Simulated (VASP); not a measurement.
Here is the system:

```
CELL_PARAMETERS angstrom
      1.86170    -3.22457     0.00000
      1.86170     3.22457     0.00000
      0.00000     0.00000     5.70574
ATOMIC_POSITIONS crystal
  Pt 0.00000 0.00000 0.00000
  Se 0.33333 0.66667 0.22917
  Se 0.66667 0.33333 0.77083
```

All values below come from r2SCAN meta-GGA, VASP's PBE PAW potentials (set 64) (plane waves; VASP). Run with 480 eV cut-off, 6×6×4 Γ-centred mesh, Gaussian smearing of 0.050 eV, potentials Pt Se.

Unless said otherwise, spin-orbit coupling is left out, though it shifts the bands of the heavy elements here.

Each row applies one change to this cell, which was relaxed at other settings and keeps the small stress of the first row; at a fixed cut-off the stress holds a Pulay part, so it need not integrate to ΔE exactly. Stress is in GPa, positive when the cell is compressed; gaps are those on the k-mesh, and 0.00 means metallic.

```
change                                 ΔE (meV/atom)   σxx    σyy   σzz  largest shear component, with its sign (GPa)  largest force (eV/Å)  gap (eV)
-------------------------------------  -------------  ----  -----  ----  --------------------------------------------  --------------------  --------
none                                             0.0  0.07   0.07  0.14                                          0.00                 0.002      0.71
isotropic strain of +1.0 %                       ___   ___    ___   ___                                           ___                   ___       ___
atom 3 (Se) moved by 0.025 Å along y             0.9  0.41  -0.24  0.16                                          0.65                 0.204      0.70
shear strain γ_xy = -1.0 %                       0.5  0.08   0.08  0.15                                          0.70                 0.057      0.69
atom 3 (Se) moved by -0.100 Å along z            ___   ___    ___   ___                                           ___                   ___       ___
```

Question: Some entries are withheld; supply them.

Answer: 
- atom 3 (Se) moved by -0.100 Å along z, ΔE (meV/atom): 16.3
- atom 3 (Se) moved by -0.100 Å along z, σxx: -2.26
- atom 3 (Se) moved by -0.100 Å along z, σyy: -2.26
- atom 3 (Se) moved by -0.100 Å along z, σzz: -3.38
- atom 3 (Se) moved by -0.100 Å along z, largest shear component, with its sign (GPa): 0.00
- atom 3 (Se) moved by -0.100 Å along z, largest force (eV/Å): 0.952
- atom 3 (Se) moved by -0.100 Å along z, gap (eV): 0.43
- isotropic strain of +1.0 %, ΔE (meV/atom): 6.5
- isotropic strain of +1.0 %, σxx: -3.44
- isotropic strain of +1.0 %, σyy: -3.44
- isotropic strain of +1.0 %, σzz: -2.31
- isotropic strain of +1.0 %, largest shear component, with its sign (GPa): 0.00
- isotropic strain of +1.0 %, largest force (eV/Å): 0.357
- isotropic strain of +1.0 %, gap (eV): 0.70

Failed runs are left out, and for metals the shear rows, which the mesh's noise covers.

The compound is PtSe2 in the 1T layered structure. The cell was relaxed with PBE, without a dispersion correction, so its layers lie much too far apart. The gaps belong to this stretched cell: real bulk PtSe2 is a semimetal.
